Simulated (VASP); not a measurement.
# Ca4Al6Si3O19 in VASP: single point with PBE

Aim: the single point of Ca4Al6Si3O19 with PBE.

Everything below comes from runs of VASP 6.6.1. Logs are shortened: lines on timing, memory, paths and dates and some standing lists are left out, and cuts for length are marked.

## Step 1: The cell of the first run

The cell holds a disordered packing, 32 atoms: a = 7.460 Å, b = 7.860 Å, c = 7.622 Å, α = 86.57°, β = 86.80°, γ = 92.87°.

## Step 2: Single point, PBE

INCAR reads:

```
SYSTEM = Ca4Al6Si3O19
  PREC = Accurate
  ENCUT = 520
  EDIFF = 1E-6
  ISMEAR = -1
  SIGMA = 0.05
  LREAL = Auto
  LASPH = .TRUE.
  NELM = 100
  ALGO = Normal
  ISIF = 2
  LWAVE = .FALSE.
  LCHARG = .TRUE.
  GGA = PE
  LELF = .TRUE.
  LVHAR = .TRUE.
  ISYM = 0
  NBANDS = 114
```

KPOINTS reads:

```
Automatic mesh
0
G
  2 2 2
  0 0 0
```

POSCAR reads:

```
Ca4Al6Si3O19
1.0
    7.4544556246     -0.1950854925      0.2139701871
   -0.1950854925      7.8543650598      0.2344388656
    0.2139701871      0.2344388656      7.6149404500
Si Al Ca O
3 6 4 19
Direct
    0.3951409847      0.8574002619      0.2151255272
    0.7533122387      0.2620894134      0.4920817810
    0.1401843970      0.3599713350      0.4642336716
    0.4462912766      0.4541533367      0.6790510391
    0.2922760003      0.1216355913      0.9041508727
    0.4934413783      0.8063806802      0.8495436748
    0.8843862513      0.0081716261      0.7996339160
    0.1983749084      0.9424374689      0.5826547202
    0.7463336671      0.7415549696      0.1156040863
    0.5377622713      0.3354852642      0.1593025828
    0.0694062908      0.5572132316      1.0755248130
    0.0284196824      0.0596799312      0.2312595212
    0.8017556019      0.6882425845      0.5038386392
    0.2062993312      0.3786488319      0.2559900048
    0.2552064082      0.8528442587      0.3853393180
    0.7035724925      0.8867552045      0.9301975899
   -0.0124429984      0.8533844688      0.6696599966
    0.5508902623      0.6552688822      0.7050531014
    0.7619390001      0.1724987669      0.3069816318
    0.7589139839      0.1419081016      0.6704944719
    0.2349321922      0.4817840259      0.5974033427
    0.5780524087      0.3808557195      0.4982205310
    0.7577465186      0.5297597833      0.0669351321
    0.4051244183      0.3219153776      0.8742979716
    0.0532500039      0.1023775359      0.9272138438
    0.3557665223      0.7315542216      0.0482240018
    0.9472107759      0.7822147874      0.2160076795
    0.9244665985      0.4132477170      0.4856363640
    0.5870874855      0.7981279816      0.2831629446
    0.3569242588      0.9636097160      0.7504612753
    0.3756307584      0.0506168519      0.1147234573
    0.1449546303      0.1539480731      0.5177344968
```

Potentials or basis: VASP PAW PBE potentials, release 64 (Si, Al, Ca_sv, O).

The run is started by

```console
> cat potpaw_PBE.64/Si/POTCAR potpaw_PBE.64/Al/POTCAR potpaw_PBE.64/Ca_sv/POTCAR potpaw_PBE.64/O/POTCAR > POTCAR
> mpirun -np 1 vasp_std > vasp.out
```

OUTCAR:

```text
SYSTEM = Ca4Al6Si3O19
   PREC = Accurate
   ENCUT = 520
   EDIFF = 1E-6
   ISMEAR = -1
   LREAL = Auto
   LASPH = .TRUE.
   NELM = 100
   ISIF = 2
   GGA = PE
   ISYM = 0

 ion  position               nearest neighbor table
   1  0.395  0.857  0.215-  15 1.62  29 1.63  31 1.68  26 1.69   9 2.89   6 2.90   5 3.21   8 3.21

   2  0.753  0.262  0.492-  20 1.61  19 1.61  22 1.64  28 1.70   3 2.94  10 3.12   4 3.13   7 3.21

   3  0.140  0.360  0.464-  21 1.60  14 1.63  32 1.65  28 1.68   2 2.94   4 2.97  12 3.14
   4  0.446  0.454  0.679-  21 1.75  18 1.75  24 1.77  22 1.79   3 2.97   2 3.13   6 3.14   5 3.17

   5  0.292  0.122  0.904-  24 1.74  25 1.78  31 1.82  30 1.82   8 3.00   6 3.00  12 3.09   4 3.17
                             1 3.21  10 3.23   7 3.28
   6  0.493  0.806  0.850-  18 1.72  30 1.80  16 1.81  26 1.83   9 2.89   1 2.90   5 3.00   4 3.14
                             7 3.24   8 3.26
   7  0.884  0.008  0.800-  20 1.74  17 1.79  25 1.79  16 1.82   8 2.88   9 3.19   2 3.21   6 3.24
                             5 3.28
   8  0.198  0.942  0.583-  15 1.74  17 1.77  32 1.78  30 1.80   7 2.88   5 3.00  12 3.14   1 3.21
                             6 3.26
   9  0.746  0.742  0.116-  23 1.73  27 1.74  29 1.79  16 1.82  11 2.88   6 2.89   1 2.89  13 3.02
                             7 3.19
  10  0.538  0.335  0.159-  23 2.24  19 2.44  24 2.44  31 2.54   2 3.12   5 3.23
  11  0.069  0.557  0.076-  14 2.23  27 2.32  23 2.33  26 2.47   9 2.88
  12  0.028  0.060  0.231-  27 2.25  19 2.28  25 2.32  32 2.53   5 3.09   8 3.14   3 3.14
  13  0.802  0.688  0.504-  17 2.33  18 2.35  28 2.40  27 2.45  29 2.53   9 3.02
  14  0.206  0.379  0.256-   3 1.63  11 2.23
  15  0.255  0.853  0.385-   1 1.62   8 1.74
  16  0.704  0.887  0.930-   6 1.81   9 1.82   7 1.82
  17  0.988  0.853  0.670-   8 1.77   7 1.79  13 2.33
  18  0.551  0.655  0.705-   6 1.72   4 1.75  13 2.35
  19  0.762  0.172  0.307-   2 1.61  12 2.28  10 2.44
  20  0.759  0.142  0.670-   2 1.61   7 1.74
  21  0.235  0.482  0.597-   3 1.60   4 1.75
  22  0.578  0.381  0.498-   2 1.64   4 1.79
  23  0.758  0.530  0.067-   9 1.73  10 2.24  11 2.33
  24  0.405  0.322  0.874-   5 1.74   4 1.77  10 2.44
  25  0.053  0.102  0.927-   5 1.78   7 1.79  12 2.32
  26  0.356  0.732  0.048-   1 1.69   6 1.83  11 2.47
  27  0.947  0.782  0.216-   9 1.74  12 2.25  11 2.32  13 2.45
  28  0.924  0.413  0.486-   3 1.68   2 1.70  13 2.40
  29  0.587  0.798  0.283-   1 1.63   9 1.79  13 2.53
  30  0.357  0.964  0.750-   6 1.80   8 1.80   5 1.82
  31  0.376  0.051  0.115-   1 1.68   5 1.82  10 2.54
  32  0.145  0.154  0.518-   3 1.65   8 1.78  12 2.53

IMPORTANT INFORMATION: All symmetrisations will be switched off!
NOSYMM: (Re-)initialisation of all symmetry stuff for point group C_1.

----------------------------------------------------------------------------------------

                                     Primitive cell

  volume of cell :     444.7762

  direct lattice vectors                    reciprocal lattice vectors
     7.454455625 -0.195085493  0.213970187     0.134349728  0.003452809 -0.003881358
    -0.195085493  7.854365060  0.234438866     0.003452809  0.127523580 -0.004023049
     0.213970187  0.234438866  7.614940450    -0.003881358 -0.004023049  0.131553708

  length of vectors
     7.460077094  7.860284373  7.621552524     0.134450126  0.127633735  0.131672427

  position of ions in fractional coordinates (direct lattice)
     0.395140985  0.857400262  0.215125527
     0.753312239  0.262089413  0.492081781
     0.140184397  0.359971335  0.464233672
     0.446291277  0.454153337  0.679051039
     0.292276000  0.121635591  0.904150873
     0.493441378  0.806380680  0.849543675
[... 24 lines left out ...]
     0.375630758  0.050616852  0.114723457
     0.144954630  0.153948073  0.517734497

  ion indices of the primitive-cell ions
   primitive index   ion index
                 1           1
                 2           2
                 3           3
                 4           4
                 5           5
                 6           6
[... 24 lines left out ...]
                31          31
                32          32

----------------------------------------------------------------------------------------

 KPOINTS: Automatic mesh

Automatic generation of k-mesh.
 Grid dimensions read from file:
 generate k-points for:    2    2    2

 Generating k-lattice:

  Cartesian coordinates                     Fractional coordinates (reciprocal lattice)
     0.067174864  0.001726405 -0.001940679     0.500000000 -0.000000000  0.000000000
     0.001726405  0.063761790 -0.002011525    -0.000000000  0.500000000  0.000000000
    -0.001940679 -0.002011525  0.065776854     0.000000000  0.000000000  0.500000000

  Length of vectors
     0.067225063  0.063816867  0.065836213

  Shift w.r.t. Gamma in fractional coordinates (k-lattice)
     0.000000000  0.000000000  0.000000000

 Subroutine IBZKPT returns following result:
 ===========================================

 Found      8 irreducible k-points:

 Following reciprocal coordinates:
            Coordinates               Weight
  0.000000  0.000000  0.000000      1.000000
  0.500000  0.000000  0.000000      1.000000
  0.000000  0.500000  0.000000      1.000000
  0.500000  0.500000  0.000000      1.000000
  0.000000  0.000000  0.500000      1.000000
  0.500000  0.000000  0.500000      1.000000
  0.000000  0.500000  0.500000      1.000000
  0.500000  0.500000  0.500000      1.000000
   k-points           NKPTS =      8   k-points in BZ     NKDIM =      8   number of bands    NBANDS=    114
   number of dos      NEDOS =    301   number of ions     NIONS =     32
   total plane-waves  NPLWV = 201600
   dimension x,y,z NGX =    56 NGY =   60 NGZ =   60
   dimension x,y,z NGXF=   112 NGYF=  120 NGZF=  120
   ions per type =               3   6   4  19
   NGX,Y,Z   is equivalent  to a cutoff of  12.48, 12.69, 13.09 a.u.
   NGXF,Y,Z  is equivalent  to a cutoff of  24.96, 25.38, 26.18 a.u.
 SYSTEM =  Ca4Al6Si3O19
   PREC   = accura    normal or accurate (medium, high low for compatibility)
   ISTART =      0    job   : 0-new  1-cont  2-samecut
   ICHARG =      2    charge: 1-file 2-atom 10-const
   ISPIN  =      1    spin polarized calculation?
   LNONCOLLINEAR =      F non collinear calculations
   LSORBIT =      F    spin-orbit coupling
   LASPH  =      T    aspherical Exc in radial PAW
   ENCUT  =  520.0 eV  38.22 Ry    6.18 a.u.  13.87 14.61 14.17*2*pi/ulx,y,z
   NELM   =    100;   NELMIN=  2; NELMDL= -5     # of ELM steps
   EDIFF  = 0.1E-05   stopping-criterion for ELM
   LREAL  =      T    real-space projection
   EDIFFG = 0.1E-04   stopping-criterion for IOM
   NSW    =      0    number of steps for IOM
   IBRION =     -1    ionic relax: 0-MD 1-quasi-New 2-CG
   NFREE  =      0    steps in history (QN), initial steepest desc. (CG)
   ISIF   =      2    stress and relaxation
   ISYM   =      0    0-nonsym 1-usesym 2-fastsym
   POTIM  = 0.5000    time-step for ionic-motion
   TEBEG  =    0.0;   TEEND  =   0.0 temperature during run
   PSTRESS=    0.0 pullay stress
   NELECT =     184.0000    total number of electrons
   NUPDOWN=      -1.0000    fix difference up-down
   EMIN   =  10.00;   EMAX   =-10.00  energy-range for DOS
   EFERMI =   0.00;   METHOD = LEGACY
   ISMEAR =    -1;   SIGMA  =   0.05  broadening in eV -4-tet -1-fermi 0-gaus
   EFERMI_NEDOS =   21; number of points for ismear=-14 and -15
   IALGO  =     38    algorithm
   IMIX   =      4    mixing-type and parameters
     AMIX     =   0.40;   BMIX     =  1.00
     AMIX_MAG =   1.60;   BMIX_MAG =  1.00
  volume/ion in A,a.u.               =      13.90        93.80
  Fermi-wavevector in a.u.,A,eV,Ry     =   1.219833  2.305150 20.245357  1.487992
  Thomas-Fermi vector in A             =   2.355071
   LORBIT       =      0    0 simple, 1 ext, 2 COOP (PROOUT), +10 PAW based schemes
   GGA     = PE    functional components
   LHFCALC =     F    Hartree Fock is set to
   AEXX    =    0.0000 exact exchange contribution
   IVDW    =     0    specifies the selected vdW correction
   LEPSILON=     F    determine dielectric tensor
   LRPA    =     F    only Hartree local field effects (RPA)
 non-spin polarized calculation
  energy-cutoff  :      520.00
  volume of cell :      444.78
 maximum number of plane-waves:     12004
 NGX is ok and might be reduce to    56
   NGX = 27   NGY = 29   NGZ = 29

 number of electron     183.9999991 magnetization

 Free energy of the ion-electron system (eV)
  ---------------------------------------------------
  ext. energy  EPLUGINS =         0.00000000
  ---------------------------------------------------
  free energy    TOTEN  =      -234.49872377 eV

  energy without entropy =     -234.49872377  energy(sigma->0) =     -234.49872377

 E-fermi :   3.2475     XC(G=0):  -9.1810

 val. band max:        2.0015639967   @ k =   0.0000   0.5000   0.0000
 cond. band min:       5.6761222896   @ k =   0.0000   0.0000   0.0000
 fundamental gap:      3.6745582929
 Fermi energy:         3.2475369598

 k-point     1 :       0.0000    0.0000    0.0000
  band No.  band energies     occupation
      1     -36.6354      2.00000
      2     -36.5282      2.00000
      3     -36.1830      2.00000
      4     -36.0578      2.00000
      5     -17.9500      2.00000
      6     -17.8413      2.00000
[... 96 lines left out ...]
    103       8.6636      0.00000
    104       8.7199      0.00000

 k-point     2 :       0.5000    0.0000    0.0000
  band No.  band energies     occupation
      1     -36.6354      2.00000
      2     -36.5282      2.00000
      3     -36.1830      2.00000
      4     -36.0578      2.00000
      5     -17.9458      2.00000
      6     -17.8381      2.00000
[... 634 lines left out ...]
 k-point     8 :       0.5000    0.5000    0.5000
  band No.  band energies     occupation
      1     -36.6354      2.00000
      2     -36.5282      2.00000
      3     -36.1830      2.00000
      4     -36.0578      2.00000
      5     -17.9523      2.00000
      6     -17.8377      2.00000
[... 96 lines left out ...]
    103       8.5700      0.00000
    104       8.6577      0.00000
 [bands above 104 left out]

------------------------ aborting loop because EDIFF is reached ----------------------------------------

  FORCE on cell =-STRESS in cart. coord.  units (eV):
  Direction    XX          YY          ZZ          XY          YZ          ZX
  --------------------------------------------------------------------------------------
  -------------------------------------------------------------------------------------
  Total        0.4835332      0.5371077      0.5011453     -0.1105318      0.1440171      0.0390078
  in kB        1.7417881      1.9347749      1.8052306     -0.3981587      0.5187798      0.1405144
  external PRESSURE =       1.8272645 kB  Pullay stress =       0.0000000 kB

 VOLUME and BASIS-vectors are now :
 -----------------------------------------------------------------------------
  energy-cutoff  :      520.00
  volume of cell :      444.78
      direct lattice vectors                 reciprocal lattice vectors
     7.454455625 -0.195085493  0.213970187     0.134349728  0.003452809 -0.003881358
    -0.195085493  7.854365060  0.234438866     0.003452809  0.127523580 -0.004023049
     0.213970187  0.234438866  7.614940450    -0.003881358 -0.004023049  0.131553708

 POSITION                                       TOTAL-FORCE (eV/Angst)
 -----------------------------------------------------------------------------------
      2.82433      6.70768      1.92372        -0.022043      0.010053      0.015887
      5.66969      2.02695      3.96980         0.000274      0.025953      0.028164
      1.07411      2.90883      3.64950        -0.025292     -0.012935      0.013728
      3.38356      3.63922      5.37290        -0.004257      0.012890     -0.002148
      2.34849      1.11032      6.97611         0.002426      0.012923      0.013213
      3.70280      6.43651      6.76385        -0.005340      0.009523     -0.002954
[... 24 lines left out ...]
      2.81480      0.35118      0.96585        -0.002905      0.008237     -0.027334
      1.16130      1.30226      4.00962         0.006887     -0.020341      0.016525
 -----------------------------------------------------------------------------------
    total drift:                                0.001979      0.006309      0.012404

  FREE ENERGIE OF THE ION-ELECTRON SYSTEM (eV)
  ---------------------------------------------------
  free  energy   TOTEN  =      -234.4987237685 eV

  energy  without entropy=     -234.4987237685  energy(sigma->0) =     -234.49872377
```

Run time: 14 min. Hardware: 1 thread of AMD EPYC 7R43 (Zen 3), shared host; peak memory 0.57 GiB.

Results:

* Free energy: -234.4987 eV
* Pressure: 0.2 GPa
* Largest force: 0.060 eV/Å
* Band gap on the k mesh: 3.67 eV

Forces on the atoms (eV/Å):
```
Si  -0.022  0.010  0.016
Si   0.000  0.026  0.028
Si  -0.025 -0.013  0.014
Al  -0.004  0.013 -0.002
Al   0.002  0.013  0.013
Al  -0.005  0.010 -0.003
Al  -0.020  0.011  0.015
Al   0.005 -0.009 -0.008
Al  -0.017  0.021 -0.003
Ca  -0.028 -0.012  0.006
Ca   0.022 -0.011 -0.049
Ca   0.014  0.015  0.014
Ca   0.002 -0.002 -0.010
O    0.028 -0.013 -0.026
O   -0.015  0.009  0.046
O    0.006  0.000 -0.005
O    0.011  0.010  0.018
O   -0.017 -0.008  0.011
O   -0.009 -0.030 -0.042
O    0.013 -0.024  0.023
O    0.035  0.027  0.041
O   -0.035  0.018  0.020
O    0.006  0.003 -0.020
O   -0.002 -0.002 -0.023
O    0.000 -0.009 -0.029
O    0.008 -0.005 -0.029
O    0.006 -0.004  0.000
O    0.001 -0.006 -0.001
O    0.041 -0.013  0.002
O   -0.002 -0.011 -0.006
O   -0.003  0.008 -0.027
O    0.007 -0.020  0.017
```

Levels at points of the mesh, in eV from the valence-band top:
```
           k point  band 88  band 89  band 90  band 91  band 92  band 93  band 94  band 95  band 96  band 97
(0.00, 0.00, 0.00)    -0.83    -0.61    -0.57    -0.50     0.00     3.67     5.79     5.82     5.99     6.15
(0.50, 0.00, 0.00)    -0.92    -0.61    -0.59    -0.51    -0.02     4.62     4.96     5.77     6.02     6.12
(0.00, 0.50, 0.00)    -0.82    -0.72    -0.57    -0.52     0.00     4.62     4.81     5.80     5.99     6.12
(0.50, 0.50, 0.00)    -0.90    -0.74    -0.58    -0.51    -0.02     5.17     5.33     5.55     5.70     5.88
(0.00, 0.00, 0.50)    -0.83    -0.67    -0.56    -0.51    -0.02     4.57     5.11     5.77     5.98     6.09
(0.50, 0.00, 0.50)    -0.93    -0.66    -0.58    -0.51    -0.02     5.06     5.48     5.72     5.85     5.96
(0.00, 0.50, 0.50)    -0.82    -0.73    -0.58    -0.50     0.00     5.08     5.33     5.76     5.84     5.89
(0.50, 0.50, 0.50)    -0.88    -0.74    -0.58    -0.49    -0.01     5.34     5.60     5.70     6.04     6.06
```

Caveat: the k points lie up to 0.42 Å⁻¹ apart.
